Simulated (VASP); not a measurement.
All values below come from PBEsol GGA, VASP's PBE PAW potentials (set 64) (plane waves; VASP).

VASP input:

**KPOINTS**
```
K-points
0
Gamma
7 7 7
```

### POSCAR
```
CdS
1
    0.0000000000     2.9116213763     2.9116213763
    2.9116213763    -0.0000000000     2.9116213763
    2.9116213763     2.9116213763    -0.0000000000
Cd S
1 1
Direct
  0.0000000000   0.0000000000   0.0000000000
  0.2500000000   0.2500000000   0.2500000000
```

**INCAR**
```
SYSTEM = CdS
PREC = Accurate
ENCUT = 400
EDIFF = 1E-6
NELM = 100
ALGO = Normal
LREAL = .FALSE.
LASPH = .TRUE.
ISMEAR = 0
SIGMA = 0.05
GGA = PS
LMAXMIX = 4
LWAVE = .FALSE.
LCHARG = .FALSE.
IBRION = 2
ISIF = 3
NSW = 60
EDIFFG = -0.01
```

POTCAR, in this order: Cd S (PBE.64 set). Program: vasp_std.

Output of the run:

OUTCAR:
```
 ion  position               nearest neighbor table
   1  0.000  0.000  0.000-   2 2.52   2 2.52   2 2.52   2 2.52
   2  0.250  0.250  0.250-   1 2.52   1 2.52   1 2.52   1 2.52
  LATTYP: Found a face centered cubic cell.
 ALAT       =     5.8232427526
 Subroutine PRICEL returns:
 Original cell was already a primitive cell.
 Subroutine GETGRP returns: Found 24 space group operations
The static configuration has the point symmetry T_d .
The dynamic configuration has the point symmetry T_d .
 Subroutine INISYM returns: Found 24 space group operations
 Subroutine IBZKPT returns following result:
 Found     20 irreducible k-points:

 Following reciprocal coordinates:
            Coordinates               Weight
  0.000000  0.000000  0.000000      1.000000
  0.142857  0.000000  0.000000      8.000000
  0.285714  0.000000  0.000000      8.000000
  0.428571  0.000000  0.000000      8.000000
  0.142857  0.142857  0.000000      6.000000
  0.285714  0.142857  0.000000     24.000000
  0.428571  0.142857  0.000000     24.000000
 -0.428571  0.142857  0.000000     24.000000
 -0.285714  0.142857  0.000000     24.000000
 -0.142857  0.142857  0.000000     12.000000
  0.285714  0.285714  0.000000      6.000000
  0.428571  0.285714  0.000000     24.000000
 -0.428571  0.285714  0.000000     24.000000
 -0.285714  0.285714  0.000000     12.000000
  0.428571  0.428571  0.000000      6.000000
 -0.428571  0.428571  0.000000     12.000000
  0.428571  0.285714  0.142857     24.000000
 -0.428571  0.285714  0.142857     48.000000
 -0.428571  0.428571  0.142857     24.000000
 -0.285714  0.428571  0.142857     24.000000
   k-points           NKPTS =     20   k-points in BZ     NKDIM =     20   number of bands    NBANDS=     13
   number of dos      NEDOS =    301   number of ions     NIONS =      2
   total plane-waves  NPLWV =  21952
   dimension x,y,z NGX =    28 NGY =   28 NGZ =   28
   dimension x,y,z NGXF=    56 NGYF=   56 NGZF=   56
   ions per type =               1   1
   PREC   = accura    normal or accurate (medium, high low for compatibility)
   ISTART =      0    job   : 0-new  1-cont  2-samecut
   ICHARG =      2    charge: 1-file 2-atom 10-const
   ISPIN  =      1    spin polarized calculation?
   LNONCOLLINEAR =      F non collinear calculations
   LSORBIT =      F    spin-orbit coupling
   INIWAV =      1    electr: 0-lowe 1-rand  2-diag
   ENCUT  =  400.0 eV  29.40 Ry    5.42 a.u.   6.71  6.71  6.71*2*pi/ulx,y,z
   NELM   =    100;   NELMIN=  2; NELMDL= -5     # of ELM steps
   EDIFF  = 0.1E-05   stopping-criterion for ELM
   LREAL  =      F    real-space projection
   NLSPLINE    = F    spline interpolate recip. space projectors
   LMAXMIX     =    4 max onsite mixed and CHGCAR
   VOSKOWN=      0    Vosko Wilk Nusair interpolation
   EDIFFG = -.1E-01   stopping-criterion for IOM
   NSW    =     60    number of steps for IOM
   NBLOCK =      1;   KBLOCK =     60    inner block; outer block
   IBRION =      2    ionic relax: 0-MD 1-quasi-New 2-CG
   NFREE  =      1    steps in history (QN), initial steepest desc. (CG)
   ISIF   =      3    stress and relaxation
   ISYM   =      2    0-nonsym 1-usesym 2-fastsym
   TEIN   =    0.0    initial temperature
   TEBEG  =    0.0;   TEEND  =   0.0 temperature during run
   SMASS  =  -3.00    Nose mass-parameter (am)
   PSTRESS=    0.0 pullay stress
   NELECT =      18.0000    total number of electrons
   EFERMI =   0.00;   METHOD = LEGACY
   ISMEAR =     0;   SIGMA  =   0.05  broadening in eV -4-tet -1-fermi 0-gaus
   IALGO  =     38    algorithm
   LDIAG  =      T    sub-space diagonalisation (order eigenvalues)
   IMIX   =      4    mixing-type and parameters
     AMIX     =   0.40;   BMIX     =  1.00
     AMIX_MAG =   1.60;   BMIX_MAG =  1.00
...
```

File OSZICAR:
```
       N       E                     dE             d eps       ncg     rms          rms(c)
DAV:   1     0.906990436927E+02    0.90699E+02   -0.81557E+03   536   0.102E+03
DAV:   2    -0.358636185535E+01   -0.94285E+02   -0.90984E+02   615   0.271E+02
DAV:   3    -0.728556847031E+01   -0.36992E+01   -0.36918E+01   610   0.553E+01
DAV:   4    -0.731086476684E+01   -0.25296E-01   -0.25294E-01   585   0.459E+00
DAV:   5    -0.731122615796E+01   -0.36139E-03   -0.36139E-03   610   0.531E-01    0.822E+00
DAV:   6    -0.683376705248E+01    0.47746E+00   -0.99573E-01   757   0.149E+01    0.646E+00
DAV:   7    -0.681339725084E+01    0.20370E-01   -0.18309E-01   535   0.354E+00    0.310E+00
DAV:   8    -0.681096876544E+01    0.24285E-02   -0.20214E-02   570   0.217E+00    0.263E-01
DAV:   9    -0.681063531326E+01    0.33345E-03   -0.30362E-03   585   0.945E-01    0.632E-02
DAV:  10    -0.681067553881E+01   -0.40226E-04   -0.26706E-04   555   0.219E-01    0.646E-02
DAV:  11    -0.681070412933E+01   -0.28591E-04   -0.48126E-05   563   0.796E-02    0.350E-02
DAV:  12    -0.681071040936E+01   -0.62800E-05   -0.31917E-05   535   0.664E-02    0.805E-03
DAV:  13    -0.681071035086E+01    0.58500E-07   -0.29556E-06   605   0.198E-02
   1 F= -.68107104E+01 E0= -.68107104E+01  d E =-.681071E+01
```

### OUTCAR
```
------------------------ aborting loop because EDIFF is reached ----------------------------------------
  FORCE on cell =-STRESS in cart. coord.  units (eV):
  Direction    XX          YY          ZZ          XY          YZ          ZX
  --------------------------------------------------------------------------------------
  Total        0.0131094      0.0131094      0.0131094      0.0000000      0.0000000     -0.0000000
  in kB        0.4254595      0.4254595      0.4254595      0.0000000      0.0000000     -0.0000000
  external PRESSURE =       0.4254595 kB  Pullay stress =       0.0000000 kB
  volume of cell :       49.37
      direct lattice vectors                 reciprocal lattice vectors
     0.000000000  2.911621376  2.911621376    -0.171725625  0.171725625  0.171725625
     2.911621376  0.000000000  2.911621376     0.171725625 -0.171725625  0.171725625
     2.911621376  2.911621376  0.000000000     0.171725625  0.171725625 -0.171725625
  FREE ENERGIE OF THE ION-ELECTRON SYSTEM (eV)
  ---------------------------------------------------
  free  energy   TOTEN  =        -6.8107103509 eV

  energy  without entropy=       -6.8107103509  energy(sigma->0) =       -6.81071035

 reached required accuracy - stopping structural energy minimisation
```
(Selected blocks of OUTCAR.)

The structure was generated: CdS was put into the zinc blende type (F-43m), which need not be its known phase. It was relaxed first. The start is the result of an earlier pass.
